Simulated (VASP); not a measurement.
Level of theory: HSEsol screened hybrid, VASP's PBE PAW potentials (set 64) (plane waves; VASP).

A VASP calculation is set up with these files.

INCAR:
```
AEXX = 0.25
ALGO = Normal
EDIFF = 1E-6
ENCUT = 520
GGA = PS
HFSCREEN = 0.2
ISIF = 2
ISMEAR = 0
ISYM = 3
LASPH = .TRUE.
LCHARG = .FALSE.
LHFCALC = .TRUE.
LMAXMIX = 4
LREAL = .FALSE.
LWAVE = .FALSE.
NELM = 60
PREC = Accurate
PRECFOCK = Fast
SIGMA = 0.05
SYSTEM = YN
```

File KPOINTS:
```
kpoints
0
gamma
 8 8 8
0 0 0
```

### POSCAR
```
YN
1
    0.0000000000     2.4767258797     2.4767258797
    2.4767258797     0.0000000000     2.4767258797
    2.4767258797     2.4767258797     0.0000000000
Y N
1 1
Direct
  0.0000000000   0.0000000000   0.0000000000
  0.5000000000   0.5000000000   0.5000000000
```

POTCAR, in this order: Y_sv N (PBE.64 set). Program: vasp_std. Read from the step before: WAVECAR.

The run wrote:

### OSZICAR
```
       N       E                     dE             d eps       ncg     rms          rms(c)
DAV:   1    -0.219257508015E+02   -0.21926E+02   -0.48507E-01   700   0.599E+00    0.180E+00
DAV:   2    -0.219284972023E+02   -0.27464E-02   -0.13681E-02   852   0.128E+00    0.140E+00
DAV:   3    -0.219258849970E+02    0.26122E-02   -0.23644E-03   880   0.505E-01    0.100E+00
DAV:   4    -0.219252205926E+02    0.66440E-03   -0.10854E-03  1044   0.295E-01    0.667E-01
DAV:   5    -0.219250386965E+02    0.18190E-03   -0.25284E-04   980   0.136E-01    0.406E-01
DAV:   6    -0.219249902160E+02    0.48480E-04   -0.61058E-05  1004   0.656E-02    0.243E-01
DAV:   7    -0.219249762078E+02    0.14008E-04   -0.12801E-05  1012   0.301E-02    0.147E-01
DAV:   8    -0.219249722684E+02    0.39394E-05   -0.35985E-06   872   0.167E-02    0.889E-02
DAV:   9    -0.219249713949E+02    0.87354E-06   -0.98858E-07   444   0.105E-02
   1 F= -.21924971E+02 E0= -.21924971E+02  d E =-.929736E-18
```

File OUTCAR:
```
------------------------ aborting loop because EDIFF is reached ----------------------------------------
  FORCE on cell =-STRESS in cart. coord.  units (eV):
  Direction    XX          YY          ZZ          XY          YZ          ZX
  --------------------------------------------------------------------------------------
  Total       -1.9573511     -1.9573511     -1.9573511      0.0000000      0.0000000     -0.0000000
  in kB     -103.2085070   -103.2085070   -103.2085070      0.0000000      0.0000000     -0.0000000
  external PRESSURE =    -103.2085070 kB  Pullay stress =       0.0000000 kB
  volume of cell :       30.39
      direct lattice vectors                 reciprocal lattice vectors
     0.000000000  2.476725880  2.476725880    -0.201879426  0.201879426  0.201879426
     2.476725880  0.000000000  2.476725880     0.201879426 -0.201879426  0.201879426
     2.476725880  2.476725880  0.000000000     0.201879426  0.201879426 -0.201879426
 POSITION                                       TOTAL-FORCE (eV/Angst)
 -----------------------------------------------------------------------------------
      0.00000      0.00000      0.00000         0.000000      0.000000      0.000000
      2.47673      2.47673      2.47673        -0.000000     -0.000000     -0.000000
 -----------------------------------------------------------------------------------
    total drift:                               -0.000000     -0.000000     -0.000000
  FREE ENERGIE OF THE ION-ELECTRON SYSTEM (eV)
  ---------------------------------------------------
  free  energy   TOTEN  =       -21.9249713949 eV

  energy  without entropy=      -21.9249713949  energy(sigma->0) =      -21.92497139

  exchange ACFDT corr.  =         0.00000000  see jH, gK, PRB 81, 115126
```
(Selected blocks of OUTCAR.)

File OUTCAR:
```
 val. band max:        3.2102597670   @ k =   0.0000   0.0000   0.0000

 cond. band min:       4.3069841081   @ k =   0.5000   0.5000   0.0000


 Fermi energy:         3.4966627987

 k-point     1 :       0.0000    0.0000    0.0000
  band No.  band energies     occupation
      1     -40.4674      2.00000
      2     -18.7894      2.00000
      3     -18.7894      2.00000
      4     -18.7894      2.00000
      5     -11.0523      2.00000
      6       3.2103      2.00000
      7       3.2103      2.00000
      8       3.2103      2.00000
      9       7.4203      0.00000
     10       7.4203      0.00000
     11       7.4203      0.00000
     12       8.0574      0.00000

 k-point     2 :       0.1250    0.0000    0.0000
  band No.  band energies     occupation
      1     -40.4516      2.00000
      2     -18.9740      2.00000
      3     -18.8003      2.00000
      4     -18.8003      2.00000
      5     -10.7767      2.00000
      6       2.2491      2.00000
      7       2.7059      2.00000
      8       2.7059      2.00000
      9       7.4930      0.00000
     10       7.8076      0.00000
     11       7.8076      0.00000
     12       8.9877      0.00000

 k-point     3 :       0.2500    0.0000    0.0000
  band No.  band energies     occupation
      1     -40.4131      2.00000
      2     -19.3824      2.00000
      3     -18.8266      2.00000
      4     -18.8266      2.00000
      5     -10.1288      2.00000
      6       0.5914      2.00000
      7       1.7913      2.00000
      8       1.7913      2.00000
      9       7.8752      0.00000
     10       8.8107      0.00000
     11       8.8107      0.00000
     12      10.6593      0.00000

 k-point     4 :       0.3750    0.0000    0.0000
  band No.  band energies     occupation
      1     -40.3743      2.00000
      2     -19.7502      2.00000
      3     -18.8525      2.00000
      4     -18.8525      2.00000
      5      -9.4816      2.00000
      6      -0.7190      2.00000
...
```

The compound is YN in the rock salt structure. This cell is one point of a volume scan, at 1.03 of the reference volume. The cell's shape comes from a PBE relaxation.
